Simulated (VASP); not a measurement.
Band gaps of CsPbI₃ (cubic perovskite) from VASP (PAW), without and with spin-orbit coupling. Semilocal levels are at their own relaxed cell, hybrids and mBJ at PBE's; 0.00 means no gap at that level.  Unless said otherwise, spin-orbit coupling is left out, though it shifts the bands of the heavy elements here.

The cell of the PBEsol run:

```
CELL_PARAMETERS angstrom
      6.20886     0.00000     0.00000
      0.00000     6.20886     0.00000
      0.00000     0.00000     6.20886
ATOMIC_POSITIONS crystal
  Cs 0.00000 0.00000 0.00000
  Pb 0.50000 0.50000 0.50000
  I  0.50000 0.00000 0.50000
  I  0.00000 0.50000 0.50000
  I  0.50000 0.50000 0.00000
```

```csv
level,gap without SOC (eV),gap with SOC (eV),shift (eV)
PBEsol,1.12,…,…
r2SCAN,1.66,…,…
```

Q: What belongs in the gaps?

A: 
- r2SCAN, gap with SOC (eV): 0.52
- r2SCAN, shift (eV): -1.14
- PBEsol, gap with SOC (eV): 0.01
- PBEsol, shift (eV): -1.11

Only levels that ran to the end are used. Left out are those held back, those with too coarse a band path, GW runs whose mesh misses a band edge, hybrids' fits of cells that aren't cubic and levels without matching references; a question may draw on a part of the rest.

The compound is CsPbI3 in the cubic perovskite structure, the ideal cubic form; the compound distorts at low or room temperature.
